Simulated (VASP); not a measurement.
Method: PBE GGA, VASP's PBE PAW potentials (set 64) (plane waves; VASP).

The input files of a VASP run:

KPOINTS:
```
Automatic mesh
0
Gamma
17 17 17
0 0 0
```

### POSCAR
```
TiN
1
   -0.0000000000     2.1245709366     2.1245709366
    2.1245709366    -0.0000000000     2.1245709366
    2.1245709366     2.1245709366    -0.0000000000
Ti N
1 1
Direct
  0.0000000000   0.0000000000   0.0000000000
  0.5000000000   0.5000000000   0.5000000000
```

### INCAR
```
# general
SYSTEM   =  TiN
PREC     =  Normal
ENCUT    =  450   # plane-wave cut-off (eV)
LREAL    =  .FALSE.   # projection in real space or not
LASPH    =  .TRUE.

# electronic loop
EDIFF    =  1E-5   # SCF stop (eV)
NELM     =  100   # most electronic steps
NELMIN   =  4
ALGO     =  Fast
LMAXMIX  =  4   # l cut-off of mixed one-centre charges

# smearing
ISMEAR   =  1
SIGMA    =  0.1

# functional
GGA      =  PE

# ions
IBRION   =  2
NSW      =  20   # most ionic steps
ISIF     =  2
EDIFFG   =  -0.03   # ionic stop

# output
LWAVE    =  .FALSE.
LCHARG   =  .FALSE.
```

POTCAR, in this order: Ti_sv N (PBE.64 set). Program: vasp_std.

The resulting files:

### OSZICAR
```
       N       E                     dE             d eps       ncg     rms          rms(c)
DAV:   1     0.132377662532E+03    0.13238E+03   -0.81320E+03  3960   0.153E+03
DAV:   2    -0.129820153684E+02   -0.14536E+03   -0.13926E+03  4216   0.395E+02
DAV:   3    -0.242664033810E+02   -0.11284E+02   -0.11040E+02  4780   0.111E+02
DAV:   4    -0.247942817756E+02   -0.52788E+00   -0.50938E+00  5516   0.225E+01
DAV:   5    -0.248094338936E+02   -0.15152E-01   -0.15151E-01  5088   0.333E+00    0.183E+01
RMM:   6    -0.197128381340E+02    0.50966E+01   -0.25198E+01  4927   0.456E+01    0.563E+00
RMM:   7    -0.195353741406E+02    0.17746E+00   -0.23016E+00  4808   0.168E+01    0.447E+00
RMM:   8    -0.196643742092E+02   -0.12900E+00   -0.17051E+00  4972   0.116E+01    0.438E+00
RMM:   9    -0.196088309527E+02    0.55543E-01   -0.50518E-01  4949   0.738E+00    0.863E-01
RMM:  10    -0.196345129731E+02   -0.25682E-01   -0.21724E-01  5404   0.292E+00    0.187E+00
RMM:  11    -0.196319513034E+02    0.25617E-02   -0.10588E-01  4815   0.392E+00    0.420E-01
RMM:  12    -0.196368912674E+02   -0.49400E-02   -0.54925E-02  5943   0.133E+00    0.502E-01
RMM:  13    -0.196384810714E+02   -0.15898E-02   -0.17600E-02  6139   0.666E-01    0.529E-01
RMM:  14    -0.196393464824E+02   -0.86541E-03   -0.71245E-03  5435   0.489E-01    0.625E-01
RMM:  15    -0.196387106989E+02    0.63578E-03   -0.45881E-03  4999   0.776E-01    0.215E-01
RMM:  16    -0.196388006699E+02   -0.89971E-04   -0.40246E-03  4891   0.709E-01    0.124E-01
RMM:  17    -0.196389112649E+02   -0.11060E-03   -0.12337E-03  5627   0.256E-01    0.121E-01
RMM:  18    -0.196388652610E+02    0.46004E-04   -0.87651E-04  4962   0.287E-01    0.230E-02
RMM:  19    -0.196389073217E+02   -0.42061E-04   -0.46631E-04  5035   0.144E-01    0.328E-02
RMM:  20    -0.196389160694E+02   -0.87477E-05   -0.15169E-04  4317   0.832E-02    0.304E-02
RMM:  21    -0.196389185084E+02   -0.24390E-05   -0.63437E-05  3614   0.573E-02
   1 F= -.19638919E+02 E0= -.19638916E+02  d E =-.196389E+02
```

### OUTCAR
```
------------------------ aborting loop because EDIFF is reached ----------------------------------------
  FORCE on cell =-STRESS in cart. coord.  units (eV):
  Direction    XX          YY          ZZ          XY          YZ          ZX
  --------------------------------------------------------------------------------------
  Total       -0.1929188     -0.1929188     -0.1929188      0.0000000      0.0000000      0.0000000
  in kB      -16.1154139    -16.1154139    -16.1154139      0.0000000      0.0000000      0.0000000
  external PRESSURE =     -16.1154139 kB  Pullay stress =       0.0000000 kB
  volume of cell :       19.18
      direct lattice vectors                 reciprocal lattice vectors
     0.000000000  2.124570937  2.124570937    -0.235341636  0.235341636  0.235341636
     2.124570937  0.000000000  2.124570937     0.235341636 -0.235341636  0.235341636
     2.124570937  2.124570937  0.000000000     0.235341636  0.235341636 -0.235341636
 POSITION                                       TOTAL-FORCE (eV/Angst)
 -----------------------------------------------------------------------------------
      0.00000      0.00000      0.00000        -0.000000     -0.000000     -0.000000
      2.12457      2.12457      2.12457         0.000000      0.000000      0.000000
 -----------------------------------------------------------------------------------
    total drift:                                0.000000     -0.000000      0.000000
  FREE ENERGIE OF THE ION-ELECTRON SYSTEM (eV)
  ---------------------------------------------------
  free  energy   TOTEN  =       -19.6389185084 eV

  energy  without entropy=      -19.6389109176  energy(sigma->0) =      -19.63891598

 reached required accuracy - stopping structural energy minimisation
```
(Selected blocks of OUTCAR.)

OUTCAR:
```
 val. band max:       11.3507916929   @ k =   0.1176   0.0588   0.0000

 cond. band min:      11.3795285828   @ k =  -0.1176   0.0588   0.0000


 Fermi energy:        11.3767714312

 k-point     1 :       0.0000    0.0000    0.0000
  band No.  band energies     occupation
      1     -46.4970      2.00000
      2     -22.4820      2.00000
      3     -22.4820      2.00000
      4     -22.4820      2.00000
      5      -5.6862      2.00000
      6       9.3465      2.00000
      7       9.3468      2.00000
      8       9.3468      2.00000
      9      10.7702      2.00000
     10      10.7702      2.00000
     11      10.7702      2.00000
     12      11.9520     -0.00000

 k-point     2 :       0.0588    0.0000    0.0000
  band No.  band energies     occupation
      1     -46.4938      2.00000
      2     -22.5044      2.00000
      3     -22.4839      2.00000
      4     -22.4839      2.00000
      5      -5.6193      2.00000
      6       8.9466      2.00000
      7       9.0485      2.00000
      8       9.0487      2.00000
      9      10.8740      2.00000
     10      10.8740      2.00000
     11      10.9795      2.00000
     12      12.2585     -0.00000

 k-point     3 :       0.1176    0.0000    0.0000
  band No.  band energies     occupation
      1     -46.4847      2.00000
      2     -22.5680      2.00000
      3     -22.4893      2.00000
      4     -22.4893      2.00000
      5      -5.4243      2.00000
      6       8.0990      2.00000
      7       8.4437      2.00000
      8       8.4438      2.00000
      9      11.0924      2.00044
     10      11.0925      2.00044
     11      11.3231      1.77898
     12      12.9727     -0.00000

 k-point     4 :       0.1765    0.0000    0.0000
  band No.  band energies     occupation
      1     -46.4708      2.00000
      2     -22.6632      2.00000
      3     -22.4974      2.00000
      4     -22.4974      2.00000
      5      -5.1185      2.00000
      6       7.1103      2.00000
...
```

At this cut-off the stress carries a Pulay error, which pulls relaxed volumes low.

The compound is TiN in the rock salt structure. It was relaxed first. The electron count is odd and the run is not spin-polarised, which forces a metal.
